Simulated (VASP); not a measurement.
Consider the following.

```xyz
60
Lattice="7.8922 0.0000 0.0000 0.0000 7.8922 0.0000 0.0000 0.0000 11.8382" Properties=species:S:1:pos:R:3 pbc="T T T"
Sr     0.0450     0.0632    11.6980
Sr     0.0569     7.8515     3.8768
Sr     0.0395     7.8384     7.8535
Sr     0.0425     4.0052    11.6920
Sr     0.0577     3.9084     3.8771
Sr     0.0492     3.8995     7.8588
Sr     4.0109     0.0681    11.6949
Sr     4.0266     7.8631     3.8633
Sr     4.0127     7.8494     7.8552
Sr     4.0064     4.0078    11.7032
Sr     4.0074     3.9008     7.8420
Ti     2.0576     2.0316     1.8641
Ti     2.0734     1.9272     5.8032
Ti     2.0029     1.9625     9.7401
Ti     2.0510     5.9640     1.8697
Ti     2.0736     5.8521     5.8113
Ti     2.0003     5.9089     9.7422
Ti     5.9954     2.0081     1.8635
Ti     6.0053     1.9439     5.8030
Ti     5.9506     1.9685     9.7305
Ti     5.9879     5.9524     1.8696
Ti     6.0018     5.8673     5.8059
Ti     5.9467     5.9096     9.7391
O      1.8751     7.8383     2.0962
O      7.8479     1.8470     2.0798
O      1.9483     1.9735     0.0479
O      1.8355     0.0588     6.0236
O      7.8626     2.1557     5.9696
O      1.9556     1.9670     3.9819
O      1.9292     0.0035     9.9840
O      7.8822     1.9970     9.9615
O      1.9459     1.9762     7.9105
O      1.8720     3.8943     2.1134
O      7.8485     5.7926     2.0652
O      1.9712     5.9120     0.0525
O      1.9045     3.9964     6.0314
O      7.8620     6.0166     5.9815
O      1.9388     5.9035     3.9934
O      1.9246     3.9524     9.9792
O      7.8809     5.9510     9.9780
O      1.9420     5.9240     7.9128
O      5.7800     7.8295     2.0452
O      3.9030     1.8487     2.0736
O      5.9197     1.9758     0.0277
O      5.8292     0.0609     5.9827
O      3.9191     2.0894     5.9867
O      5.8706     1.9844     3.9566
O      5.8603     0.0059     9.9348
O      3.9390     1.9983     9.9623
O      5.9154     1.9840     7.8859
O      5.7459     3.8824     2.0894
O      3.8958     5.7582     2.1190
O      5.8986     5.9087     0.0334
O      5.7361     3.9971     5.9408
O      3.9160     6.1060     6.0011
O      5.8832     5.9192     3.9592
O      5.8642     3.9503     9.9443
O      3.9351     5.9477     9.9659
O      5.9139     5.9035     7.8896
Ca     4.0855     3.9148     3.7923
```
Cell charge -2.

Calculation: PBE GGA, VASP's PBE PAW potentials (set 64) (plane waves; VASP 6.6.1). Numerical set-up: PREC = Normal, LREAL = Auto, ISYM = 0, NELECT = 386.0, EDIFF = 1E-5, 400 eV cut-off, 1×1×1 Γ-centred mesh, Gaussian smearing of 0.050 eV, potentials Sr_sv Ti O Ca_sv.

At this cut-off the stress carries a Pulay error, which pulls relaxed volumes low. The cell is charged, with a uniform compensating background. The supercell is sampled at Γ alone, which is coarse: total energies, pressure, levels and the relaxed positions can be off, energies of defects by several tenths of an eV.

Question: The ions are relaxed. Give the cell that the relaxation ends in.

Answer: 
```xyz
60
Lattice="7.8922 0.0000 0.0000 0.0000 7.8922 0.0000 0.0000 0.0000 11.8382" Properties=species:S:1:pos:R:3 pbc="T T T"
Sr     0.0080     7.8621    11.7050
Sr     0.0093     7.8085     3.8134
Sr     0.0035     7.8186     7.8053
Sr     0.0377     3.9472    11.7113
Sr     0.0614     3.9353     3.7925
Sr     0.0870     3.9129     7.8465
Sr     3.9848     0.0092    11.7014
Sr     3.9855     7.8476     3.8257
Sr     4.0173     7.8480     7.8971
Sr     3.9426     3.9156    11.7087
Sr     3.9781     3.8709     7.8688
Ti     1.9974     1.9512     1.8499
Ti     2.0657     1.8938     5.8083
Ti     1.9635     1.9280     9.7318
Ti     2.0093     5.8853     1.8503
Ti     2.0748     5.8403     5.8172
Ti     1.9989     5.9233     9.7334
Ti     5.9534     1.9324     1.8446
Ti     5.9821     1.9313     5.7923
Ti     5.9665     1.9770     9.7277
Ti     5.9349     5.9011     1.8445
Ti     5.9466     5.7907     5.7918
Ti     5.9276     5.8731     9.7354
O      2.0424     0.0033     2.1525
O      0.0046     1.9220     2.2182
O      1.9265     2.0093     0.0377
O      1.5887     0.0681     5.8290
O      7.8169     2.3397     5.8381
O      2.1959     2.1606     4.0158
O      2.0020     0.0042    10.0732
O      7.8900     1.9635    10.0288
O      1.7903     1.8594     7.9127
O      1.9255     3.9480     2.0583
O      0.0027     5.9724     2.0265
O      2.0132     5.9000     0.0347
O      2.0814     3.9995     6.1825
O      7.8092     5.7599     6.0770
O      1.8830     5.8241     4.0167
O      1.9520     3.9515     9.8738
O      7.8880     5.9418     9.9739
O      1.9685     6.1160     7.9085
O      5.8427     0.0022     2.0903
O      3.9519     2.0718     1.9687
O      5.9611     1.9129     0.0303
O      6.0324     0.0715     6.0775
O      3.8778     1.7997     6.2281
O      5.6902     1.9529     3.9974
O      5.8924     0.0070     9.8489
O      3.9438     2.0017     9.9238
O      6.0163     2.1720     7.9006
O      5.9612     3.9458     2.1138
O      3.9500     5.8175     2.1946
O      5.8704     5.9960     0.0312
O      5.4346     3.9911     5.8162
O      3.8874     6.3001     5.9542
O      5.9905     6.0167     3.9947
O      5.9290     3.9486    10.0875
O      3.9429     5.9018     9.9748
O      5.8383     5.8010     7.9032
Ca     4.0251     3.8272     3.6130
```
Cell charge -2.

Question: How much energy does the relaxation gain?

Answer: The energy (σ→0) changes by -7.6 meV/atom, in 114 ionic steps. The first 25 are listed here; the energy falls further after them.

| step | E(σ→0) (eV) | max force (eV/Å) | pressure (GPa) | volume (Å³) |
|---|---|---|---|---|
| 1 | -465.1349 | 0.251 | 2.19 | 737.36 |
| 2 | -465.1701 | 0.202 | 2.10 | 737.36 |
| 3 | -465.1726 | 0.210 | 2.11 | 737.36 |
| 4 | -465.1980 | 0.197 | 2.10 | 737.36 |
| 5 | -465.2119 | 0.444 | 2.10 | 737.36 |
| 6 | -465.2220 | 0.386 | 2.10 | 737.36 |
| 7 | -465.2449 | 0.343 | 2.11 | 737.36 |
| 8 | -465.2545 | 0.464 | 2.16 | 737.36 |
| 9 | -465.2571 | 0.425 | 2.14 | 737.36 |
| 10 | -465.2730 | 0.265 | 2.14 | 737.36 |
| 11 | -465.2858 | 0.194 | 2.15 | 737.36 |
| 12 | -465.2869 | 0.307 | 2.16 | 737.36 |
| 13 | -465.3015 | 0.223 | 2.16 | 737.36 |
| 14 | -465.3113 | 0.374 | 2.17 | 737.36 |
| 15 | -465.3194 | 0.319 | 2.16 | 737.36 |
| 16 | -465.3299 | 0.335 | 2.15 | 737.36 |
| 17 | -465.3411 | 0.266 | 2.14 | 737.36 |
| 18 | -465.3549 | 0.206 | 2.12 | 737.36 |
| 19 | -465.3400 | 0.605 | 2.14 | 737.36 |
| 20 | -465.3565 | 0.267 | 2.12 | 737.36 |
| 21 | -465.3667 | 0.220 | 2.12 | 737.36 |
| 22 | -465.3702 | 0.202 | 2.13 | 737.36 |
| 23 | -465.3773 | 0.136 | 2.13 | 737.36 |
| 24 | -465.3850 | 0.283 | 2.15 | 737.36 |
| 25 | -465.3891 | 0.281 | 2.15 | 737.36 |

The cell is a supercell with a defect, built from SrTiO3 (cubic perovskite, the ideal cubic form; the compound distorts at low or room temperature): Ca_Sr, charge -2. The atoms are no longer at the ideal cubic sites: in the starting cell and in the relaxed one, all Ti atoms are shifted the same way along z from the centres of their octahedra. The lattice was held fixed. Ca and Sr have the same valence, so the two added electrons go into conduction-band levels (mainly Ti 3d) and not into a level of the Ca; the relaxed structure is that of a cell with these electrons. The run is not spin-polarised, so no state with unpaired spins was tried.
